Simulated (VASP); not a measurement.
Wanted: the native input for a VASP 6.6.1 run.

| Quantity | Value |
| --- | --- |
| Task | relaxation of cell and atoms |
| Functional | PBE |
| Potentials or basis | VASP PAW PBE potentials, release 64 (Fe, Cl) |
| Cutoff | 600 eV |
| k mesh | 7 × 7 × 7 |
| Occupations | gaussian, width 0.05 eV |
| Spin | collinear spin, ferromagnetic start |
| Starting moments | [3.0, 3.0, 3.0, 0.0] μB |
| Further INCAR settings | ALGO = Normal; EDIFF = 1e-07; IBRION = 2; EDIFFG = -0.02; NSW = 60; ISIF = 3 |

The structure of Fe3Cl lies in POSCAR:

```
Fe3Cl
1.0
    0.0000000000      3.4270001000      3.4270001000
    3.4270001000      0.0000000000      3.4270001000
    3.4270001000      3.4270001000      0.0000000000
Fe Cl
3 1
Direct
    0.7500000000      0.7500000000      0.7500000000
    0.2500000000      0.2500000000      0.2500000000
    0.0000000000      0.0000000000      0.0000000000
    0.5000000000      0.5000000000      0.5000000000
```

The cell was built by a generator and needn't be a form met in nature.

The input as run:

INCAR

```
PREC = Accurate
ENCUT = 600
EDIFF = 1E-7
ISMEAR = 0
SIGMA = 0.05
LREAL = F
LASPH = T
NELM = 100
ALGO = Normal
ISIF = 3
LWAVE = F
LCHARG = F
ISPIN = 2
MAGMOM = 3 3 3 0
LORBIT = 11
LMAXMIX = 4
GGA = PE
IBRION = 2
NSW = 60
EDIFFG = -0.02
```

KPOINTS

```
regular mesh
0
Gamma
  7 7 7
```

Potentials or basis: VASP PAW PBE potentials, release 64 (Fe, Cl).

Launch:

```bash
$ cat potpaw_PBE.64/Fe/POTCAR potpaw_PBE.64/Cl/POTCAR > POTCAR
$ mpirun -np 1 vasp_std > vasp.out
```

It gave:

* Relaxed volume: 13.35 Å³/atom
* Relaxed cell: a = 4.227 Å, b = 4.227 Å, c = 4.227 Å, α = 60.00°, β = 60.00°, γ = 60.00°
* Space group after relaxing (to 0.05 Å): Fm-3m (No. 225)
* Energy gained by relaxing: 484.7 meV/atom
* Ionic steps: 5
* Pressure after relaxing: -0.1 GPa
* Band gap on the k mesh: none (metal or under the smearing width)
* Net moment: 8.13 μB per cell
* Site moments: Fe +2.64, +2.72; Cl +0.17 μB
* Valence electrons inside the program's atomic spheres: Fe 6.98, 7.05; Cl 4.96

Caveat: the volume moved by over 15 % at a fixed basis, so the end points are rough; semilocal functionals often make such compounds metallic where correlation or magnetic order opens a gap, which also shifts bond lengths; only a ferromagnetic start was run, and an antiferromagnetic order may lie lower in energy.

It took 4.3 min on 1 thread of Intel(R) Xeon(R) 6975P-C (Granite Rapids), on a shared host, peak memory 0.32 GiB.
